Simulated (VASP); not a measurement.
Computed with PBE GGA, VASP's PBE PAW potentials (set 64) (plane waves; VASP).

Input for VASP

**KPOINTS**
```
Automatic mesh
0
Gamma
7 7 7
0 0 0
```

**INCAR**
```
SYSTEM = Be2C
PREC = Accurate
ENCUT = 400
EDIFF = 1E-6
NELM = 100
ALGO = Normal
LREAL = .FALSE.
LASPH = .TRUE.
ISMEAR = -1
SIGMA = 0.05
GGA = PE
LWAVE = .FALSE.
LCHARG = .FALSE.
ISIF = 2
```

POSCAR:
```
Be2C
4.25320
  0.0000000000   0.5000000000   0.5000000000
  0.5000000000   0.0000000000   0.5000000000
  0.5000000000   0.5000000000   0.0000000000
Be C
2 1
Direct
  0.2500000000   0.2500000000   0.2500000000
  0.7500000000   0.7500000000   0.7500000000
  0.0000000000   0.0000000000   0.0000000000
```

POTCAR, in this order: Be C (PBE.64 set). Program: vasp_std.

### Question
What will the output report for the number of irreducible k-points (NKPTS), largest plane-wave count, number of space-group operations, FFT grid (NGX, NGY, NGZ)?

### Answer

```
Item                                           Value
--------------------------------------  ------------
number of irreducible k-points (NKPTS)            20
largest plane-wave count                         359
number of space-group operations                  48
FFT grid (NGX, NGY, NGZ)                20 × 20 × 20
```

The structure is a typed Be2C crystal (Fm-3m). The cell was not relaxed at this level: its lattice is the typed one scaled by 0.98, which makes the volume 5.9 % smaller.
